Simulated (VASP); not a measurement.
```
SnO
1.0
    2.99631     0.00000     0.00000
   -1.49816     2.59488     0.00000
    0.00000     0.00000     7.05010
Sn O
2 2
Direct
  0.33333   0.66667   0.03433
  0.66667   0.33333   0.53433
  0.33333   0.66667   0.34067
  0.66667   0.33333   0.84067
```

Calculation: PBEsol GGA, VASP's PBE PAW potentials (set 64) (plane waves; VASP). Numerical set-up: 620 eV cut-off, 12×12×5 Γ-centred mesh, first-order Methfessel-Paxton smearing of 0.10 eV, potentials Sn_d O.

Energy and stress use the plane-wave basis of the starting cell.

Problem. The ions, cell shape and volume at an external pressure of 30.0 GPa are relaxed. What does this cell relax into?

Solution. 
```
SnO
1.0
    2.92776     0.00000     0.00000
   -1.46388     2.53551     0.00000
    0.00000     0.00000     6.98781
Sn O
2 2
Direct
  0.33333   0.66667   0.03637
  0.66667   0.33333   0.53637
  0.33333   0.66667   0.33863
  0.66667   0.33333   0.83863
```
Space group P6_3mc (186), at a tolerance of 0.03 Å.

Problem. How do energy and volume change from the first to the last step?

Solution. The energy (σ→0) changes by +113.6 meV/atom and the volume by -5.4 %, in 7 ionic steps.

The structure was generated: SnO was put into the wurtzite type (P6_3mc), which need not be its known phase. This run starts from a cell already compressed to about 20 GPa and relaxes it under an external pressure of 30 GPa, so the changes in energy and volume aren't those from zero pressure. Symmetry was kept, so distortions that lower it aren't found.
